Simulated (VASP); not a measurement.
OSZICAR of a VASP run on As (a7):

File OSZICAR:
```
       N       E                     dE             d eps       ncg     rms          rms(c)
DAV:   1     0.137096288193E+02    0.13710E+02   -0.42779E+03  2088   0.923E+02
DAV:   2    -0.293533047109E+02   -0.43063E+02   -0.42020E+02  3118   0.122E+02
DAV:   3    -0.310117401651E+02   -0.16584E+01   -0.16563E+01  2516   0.301E+01
DAV:   4    -0.310225093285E+02   -0.10769E-01   -0.10767E-01  2652   0.267E+00
DAV:   5    -0.310225452622E+02   -0.35934E-04   -0.35933E-04  2405   0.141E-01    0.360E+00
DAV:   6    -0.294721629888E+02    0.15504E+01   -0.24555E-01  2138   0.455E+00    0.236E+00
DAV:   7    -0.289422875307E+02    0.52988E+00   -0.37435E-01  2133   0.490E+00    0.437E-01
DAV:   8    -0.293046279984E+02   -0.36234E+00   -0.10689E-01  2113   0.291E+00    0.223E-01
DAV:   9    -0.292876001956E+02    0.17028E-01   -0.15683E-01  2146   0.310E+00    0.106E-01
DAV:  10    -0.293858405441E+02   -0.98240E-01   -0.40708E-02  2100   0.194E+00    0.116E-01
DAV:  11    -0.293972949507E+02   -0.11454E-01   -0.98217E-04  2233   0.327E-01    0.813E-02
DAV:  12    -0.294181945429E+02   -0.20900E-01   -0.97061E-03  2108   0.968E-01    0.268E-02
DAV:  13    -0.294185744007E+02   -0.37986E-03   -0.40767E-04  2226   0.239E-01    0.161E-02
DAV:  14    -0.294185857639E+02   -0.11363E-04   -0.40437E-06  2680   0.191E-02    0.163E-02
DAV:  15    -0.294186215706E+02   -0.35807E-04   -0.82964E-06  2214   0.307E-02    0.167E-02
DAV:  16    -0.294186304957E+02   -0.89251E-05   -0.15079E-06  2162   0.160E-02    0.153E-02
DAV:  17    -0.294186351836E+02   -0.46879E-05   -0.30366E-05  2127   0.654E-02    0.379E-02
DAV:  18    -0.294186420227E+02   -0.68391E-05   -0.13781E-05  2099   0.432E-02    0.339E-02
DAV:  19    -0.294186450362E+02   -0.30135E-05   -0.18279E-06  2330   0.134E-02    0.201E-02
DAV:  20    -0.294186449411E+02    0.95008E-07   -0.26916E-07  2135   0.584E-03
   1 F= -.29418645E+02 E0= -.29418645E+02  d E =0.000000E+00
       N       E                     dE             ncg
```

Question: Which electronic solver shows in the log?

Answer: It is blocked Davidson (ALGO = Normal, or the opening steps of other solvers). The INCAR had ALGO = Normal.

Question: Can the final energy be trusted as converged?

Answer: The run converged. It stopped with EDIFF = 1E-7, NELM = 100 (r2SCAN meta-GGA, plane waves, VASP's PBE PAW potentials (set 64)).

The crystal is As, started from the a7 structure of grey arsenic. It was relaxed first, which changed the volume by +32 %: the layers moved far apart, and a gap of 0.56 eV opened, whereas real grey arsenic is a semimetal. So the energy is converged electronically, but it belongs to this expanded structure and not to grey arsenic at its real volume.
